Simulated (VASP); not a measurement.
Calculation: PBEsol GGA, VASP's PBE PAW potentials (set 64) (plane waves; VASP).

VASP ran on this input.

INCAR:
```
SYSTEM = GaIn3N4
PREC = Accurate; ENCUT = 520; LREAL = .False.
LASPH = .True.
EDIFF = 1E-6; NELM = 100; ALGO = Normal
LMAXMIX = 4
ISMEAR = 1; SIGMA = 0.1
GGA = PS
IBRION = 2; NSW = 60; ISIF = 3
EDIFFG = -0.02
LWAVE = .False.; LCHARG = .False.
```

### KPOINTS
```
Regular mesh
0
Gamma
 9 9 3
```

**POSCAR**
```
GaIn3N4
1
    1.7244490575    -2.9868329313     0.0000000000
    1.7244490575     2.9868329313    -0.0000000000
    0.0000000000    -0.0000000000    11.2347592384
In N Ga
3 4 1
Direct
  0.6666670000   0.3333330000   0.2593652477
  0.3333330000   0.6666670000   0.0000475787
  0.6666670000   0.3333330000   0.7406467385
  0.6666670000   0.3333330000   0.4531961410
  0.3333330000   0.6666670000   0.1914599428
  0.6666670000   0.3333330000   0.9323745156
  0.3333330000   0.6666670000   0.6744027994
  0.3333330000   0.6666670000   0.5025070362
```

POTCAR, in this order: In_d N Ga_d (PBE.64 set). Program: vasp_std.

Output of the run:

OUTCAR:
```
 ion  position               nearest neighbor table
   1  0.667  0.333  0.259-   5 2.13   5 2.13   5 2.13   4 2.18   8 3.38   8 3.38   8 3.38   2 3.53
                             2 3.53   2 3.53
   2  0.333  0.667  0.000-   6 2.13   6 2.13   6 2.13   5 2.15   1 3.53   1 3.53   1 3.53   3 3.53
                             3 3.53   3 3.53
   3  0.667  0.333  0.741-   7 2.13   7 2.13   7 2.13   6 2.15   8 3.34   8 3.34   8 3.34   2 3.53
                             2 3.53   2 3.53
   4  0.667  0.333  0.453-   8 2.07   8 2.07   8 2.07   1 2.18
   5  0.333  0.667  0.191-   1 2.13   1 2.13   1 2.13   2 2.15
   6  0.667  0.333  0.932-   2 2.13   2 2.13   2 2.13   3 2.15
   7  0.333  0.667  0.674-   8 1.93   3 2.13   3 2.13   3 2.13
   8  0.333  0.667  0.503-   7 1.93   4 2.07   4 2.07   4 2.07   3 3.34   3 3.34   3 3.34   1 3.38
                             1 3.38   1 3.38
  LATTYP: Found a hexagonal cell.
 ALAT       =     3.4488977241
 C/A-ratio  =     3.2574927229
 Subroutine PRICEL returns:
 Original cell was already a primitive cell.
 Subroutine GETGRP returns: Found  6 space group operations
The static configuration has the point symmetry C_3v.
The dynamic configuration has the point symmetry C_3v.
 Subroutine INISYM returns: Found  6 space group operations
 Subroutine IBZKPT returns following result:
 Found     31 irreducible k-points:

...
```

File OSZICAR:
```
       N       E                     dE             d eps       ncg     rms          rms(c)
DAV:   1     0.853362723459E+03    0.85336E+03   -0.34335E+04  2712   0.254E+03
DAV:   2     0.113539311740E+03   -0.73982E+03   -0.72072E+03  2746   0.630E+02
DAV:   3    -0.423775425692E+02   -0.15592E+03   -0.15194E+03  3157   0.253E+02
DAV:   4    -0.550944610027E+02   -0.12717E+02   -0.12611E+02  3462   0.732E+01
DAV:   5    -0.554160939116E+02   -0.32163E+00   -0.32085E+00  3708   0.131E+01    0.190E+01
DAV:   6    -0.472601270628E+02    0.81560E+01   -0.34788E+01  4430   0.607E+01    0.127E+01
DAV:   7    -0.475309629789E+02   -0.27084E+00   -0.45282E+00  2875   0.123E+01    0.464E+00
DAV:   8    -0.474499060674E+02    0.81057E-01   -0.44105E-01  4198   0.567E+00    0.239E+00
DAV:   9    -0.474225912012E+02    0.27315E-01   -0.10976E-01  4281   0.409E+00    0.602E-01
DAV:  10    -0.474189299566E+02    0.36612E-02   -0.14981E-02  4219   0.131E+00    0.359E-01
DAV:  11    -0.474187830758E+02    0.14688E-03   -0.58758E-03  4342   0.521E-01    0.213E-01
DAV:  12    -0.474189415740E+02   -0.15850E-03   -0.50324E-04  4334   0.190E-01    0.736E-02
DAV:  13    -0.474189670277E+02   -0.25454E-04   -0.95605E-05  3444   0.104E-01    0.370E-02
DAV:  14    -0.474189614373E+02    0.55904E-05   -0.33460E-05  3838   0.388E-02    0.190E-02
DAV:  15    -0.474189610788E+02    0.35850E-06   -0.61637E-06  3180   0.199E-02
   1 F= -.47418961E+02 E0= -.47419067E+02  d E =-.474190E+02
       N       E                     dE             d eps       ncg     rms          rms(c)
DAV:   1    -0.474189666766E+02   -0.52394E-05   -0.44343E-02  3182   0.132E+00    0.824E-02
DAV:   2    -0.474190510919E+02   -0.84415E-04   -0.18797E-03  4004   0.385E-01    0.300E-02
DAV:   3    -0.474190336427E+02    0.17449E-04   -0.95350E-05  4194   0.145E-01    0.174E-02
DAV:   4    -0.474190299728E+02    0.36699E-05   -0.29750E-05  4812   0.808E-02    0.732E-03
DAV:   5    -0.474190308652E+02   -0.89238E-06   -0.11016E-05  4035   0.316E-02    0.538E-03
DAV:   6    -0.474190309860E+02   -0.12085E-06   -0.13480E-06  1804   0.109E-02
   2 F= -.47419031E+02 E0= -.47419135E+02  d E =-.699073E-04
```

File OUTCAR:
```
------------------------ aborting loop because EDIFF is reached ----------------------------------------
  FORCE on cell =-STRESS in cart. coord.  units (eV):
  Direction    XX          YY          ZZ          XY          YZ          ZX
  --------------------------------------------------------------------------------------
  Total        0.0143921      0.0143921      0.0698368      0.0000000      0.0000000      0.0000000
  in kB        0.1993120      0.1993119      0.9671502      0.0000000      0.0000000      0.0000000
  external PRESSURE =       0.4552580 kB  Pullay stress =       0.0000000 kB
  volume of cell :      115.69
      direct lattice vectors                 reciprocal lattice vectors
     1.724155604 -2.986324656 -0.000000000     0.289997027 -0.167429887 -0.000000000
     1.724155604  2.986324656  0.000000000     0.289997027  0.167429887 -0.000000000
     0.000000000  0.000000000 11.234593488     0.000000000 -0.000000000  0.089010786
 POSITION                                       TOTAL-FORCE (eV/Angst)
 -----------------------------------------------------------------------------------
      1.72416     -0.99544      2.91425        -0.000000     -0.000000      0.019250
      1.72416      0.99544     11.23408         0.000000      0.000000      0.012716
      1.72416     -0.99544      8.32190        -0.000000     -0.000000     -0.013419
      1.72416     -0.99544      5.09202         0.000000     -0.000000      0.005646
      1.72416      0.99544      2.15187         0.000000     -0.000000     -0.011568
      1.72416     -0.99544     10.47433         0.000000      0.000000     -0.007246
      1.72416      0.99544      7.57435         0.000000     -0.000000      0.011807
      1.72416      0.99544      5.64646        -0.000000      0.000000     -0.017186
 -----------------------------------------------------------------------------------
    total drift:                                0.000001     -0.000081     -0.000514
  FREE ENERGIE OF THE ION-ELECTRON SYSTEM (eV)
  ---------------------------------------------------
  free  energy   TOTEN  =       -47.4190309860 eV

  energy  without entropy=      -47.4193444707  energy(sigma->0) =      -47.41913548

 reached required accuracy - stopping structural energy minimisation
```
(Selected blocks of OUTCAR.)

**CONTCAR**
```
GaIn3N4
   1.00000000000000
     1.7241556043118254   -2.9863246556988621   -0.0000000000000000
     1.7241556043118254    2.9863246556988621    0.0000000000000000
     0.0000000000000000    0.0000000000000000   11.2345934877511393
  In              N               Ga
     3     4     1
Direct
     0.6666669999999968    0.3333330000000032    0.2593993404446744
     0.3333330000000032    0.6666669999999968    0.9999540768336737
     0.6666669999999968    0.3333330000000032    0.7407389338542284
     0.6666669999999968    0.3333330000000032    0.4532450474452490
     0.3333330000000032    0.6666669999999968    0.1915397951019845
     0.6666669999999968    0.3333330000000032    0.9323286024483969
     0.3333330000000032    0.6666669999999968    0.6741987679185806
     0.3333330000000032    0.6666669999999968    0.5025954358532154
```

File OUTCAR:
```
 val. band max:        6.2432644458   @ k =   0.0000   0.0000   0.0000

 cond. band min:       7.1390663951   @ k =   0.0000   0.0000   0.3333


 Fermi energy:         6.2487194617

 k-point     1 :       0.0000    0.0000    0.0000
  band No.  band energies     occupation
      1      -8.8435      2.00000
      2      -8.6451      2.00000
      3      -8.5883      2.00000
      4      -8.5273      2.00000
      5      -7.4391      2.00000
      6      -7.4390      2.00000
      7      -7.3110      2.00000
      8      -7.3110      2.00000
      9      -7.2743      2.00000
     10      -7.1175      2.00000
     11      -7.1175      2.00000
     12      -7.0676      2.00000
     13      -7.0676      2.00000
     14      -7.0182      2.00000
     15      -7.0182      2.00000
     16      -6.7606      2.00000
     17      -6.7606      2.00000
     18      -6.6957      2.00000
     19      -6.6957      2.00000
     20      -6.6345      2.00000
     21      -6.6345      2.00000
     22      -6.6286      2.00000
     23      -6.4927      2.00000
     24      -5.1759      2.00000
     25      -0.0352      2.00000
     26       2.4193      2.00000
     27       2.7107      2.00000
     28       5.0039      2.00000
     29       5.0039      2.00000
     30       5.6841      2.00000
     31       5.6842      2.00000
     32       5.8426      2.00000
     33       5.8426      2.00000
     34       6.0320      2.00900
     35       6.1877      1.84932
     36       6.2433      1.09239
     37       6.2433      1.09218
     38       8.5334      0.00000
     39       8.8855      0.00000
     40       9.2934      0.00000
     41      12.8597      0.00000
     42      13.0251      0.00000
     43      14.1623      0.00000

 k-point     2 :       0.1111   -0.0000    0.0000
  band No.  band energies     occupation
      1      -8.8160      2.00000
      2      -8.6404      2.00000
      3      -8.5818      2.00000
      4      -8.5122      2.00000
      5      -7.4264      2.00000
...
```

Unless said otherwise, spin-orbit coupling is left out, though it shifts the bands of the heavy elements here.

The structure was generated: GaIn3N4 was put into an ordered model structure (P3m1), which need not be its known phase. This run relaxes it. Symmetry was kept, so distortions that lower it aren't found. The start is the result of an earlier pass.

The band edges printed in OUTCAR don't make a gap: at Γ, bands 36 and 37 are degenerate and partly filled, so the run ends as a metal. Semilocal functionals such as PBEsol wrongly close the small gap of InN, so this is no sign that a real In-rich alloy is metallic.
